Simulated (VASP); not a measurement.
All values below come from PBE GGA, VASP's PBE PAW potentials (set 64) (plane waves; VASP).

VASP input:

INCAR:
```
LORBIT = 11   ! lm-projected
EDIFF = 1E-6   ! SCF stop (eV)
LVHAR = .TRUE.
ALGO = Normal
LASPH = .TRUE.   ! aspherical one-centre terms
NELM = 100
ISMEAR = 0
NELMIN = 4
PREC = Normal
LMAXMIX = 6   ! l cut-off of mixed one-centre charges
ENCUT = 400   ! plane-wave cut-off (eV)
GGA = PE   ! PBE
SIGMA = 0.05
LREAL = .FALSE.
SYSTEM = WSe2 bilayer
LWAVE = .FALSE.
LCHARG = .FALSE.
```

File POSCAR:
```
WSe2 bilayer
1
    3.3213688052     0.0000000000    -0.0000000000
   -1.6606844027     2.8763895592     0.0000000000
   -0.0000000000     0.0000000000    28.7845158707
W Se
2 4
Direct
  0.6666670000   0.3333330000   0.3744133862
  0.3333330000   0.6666670000   0.6255866138
  0.3333330000   0.6666670000   0.4327772625
  0.3333330000   0.6666670000   0.3160515347
  0.6666670000   0.3333330000   0.6839484653
  0.6666670000   0.3333330000   0.5672227375
```

### KPOINTS
```
kpoints
0
G
 12 12 1
0 0 0
```

POTCAR, in this order: W_sv Se (PBE.64 set). Program: vasp_std. Read from the step before: WAVECAR.

Output

**OSZICAR**
```
       N       E                     dE             d eps       ncg     rms          rms(c)
DAV:   1    -0.432492942341E+02   -0.43249E+02   -0.96798E-05  1218   0.600E-02    0.269E-03
DAV:   2    -0.432492937759E+02    0.45817E-06   -0.29237E-06  1168   0.113E-02    0.162E-03
DAV:   3    -0.432492938109E+02   -0.34969E-07   -0.38427E-07   750   0.331E-03    0.135E-03
DAV:   4    -0.432492938253E+02   -0.14398E-07   -0.67523E-08   652   0.182E-03
   1 F= -.43249294E+02 E0= -.43249294E+02  d E =-.105527E-23
```

File OUTCAR:
```
------------------------ aborting loop because EDIFF is reached ----------------------------------------
  FORCE on cell =-STRESS in cart. coord.  units (eV):
  Direction    XX          YY          ZZ          XY          YZ          ZX
  --------------------------------------------------------------------------------------
  Total        0.0581034      0.0581034      0.0820122     -0.0000000     -0.0000000      0.0000000
  in kB        0.3385232      0.3385232      0.4778212     -0.0000000     -0.0000000      0.0000000
  external PRESSURE =       0.3849559 kB  Pullay stress =       0.0000000 kB
  volume of cell :      274.99
      direct lattice vectors                 reciprocal lattice vectors
     3.321368805  0.000000000  0.000000000     0.301080687  0.173829028  0.000000000
    -1.660684403  2.876389559  0.000000000     0.000000000  0.347658055  0.000000000
     0.000000000  0.000000000 28.784515871     0.000000000  0.000000000  0.034740900
 POSITION                                       TOTAL-FORCE (eV/Angst)
 -----------------------------------------------------------------------------------
      1.66069      0.95880     10.77731         0.000000     -0.000000     -0.008501
     -0.00000      1.91759     18.00721        -0.000000      0.000000      0.008501
     -0.00000      1.91759     12.45728        -0.000000      0.000000      0.005510
     -0.00000      1.91759      9.09739         0.000000     -0.000000     -0.009157
      1.66069      0.95880     19.68713         0.000000      0.000000      0.009157
      1.66069      0.95880     16.32723         0.000000     -0.000000     -0.005510
 -----------------------------------------------------------------------------------
    total drift:                                0.000000     -0.000000      0.000000
  FREE ENERGIE OF THE ION-ELECTRON SYSTEM (eV)
  ---------------------------------------------------
  free  energy   TOTEN  =       -43.2492938253 eV

  energy  without entropy=      -43.2492938253  energy(sigma->0) =      -43.24929383

 total charge

# of ion       s       p       d       tot
------------------------------------------
    1        2.307   6.268   3.349  11.924
    2        2.307   6.268   3.349  11.924
    3        1.474   2.345   0.066   3.885
    4        1.474   2.346   0.066   3.885
    5        1.474   2.346   0.066   3.885
    6        1.474   2.345   0.066   3.885
--------------------------------------------------
tot         10.509  21.918   6.961  39.388
```
(Selected blocks of OUTCAR.)

The cell is a sheet with vacuum, built from WSe2 (2H layered).
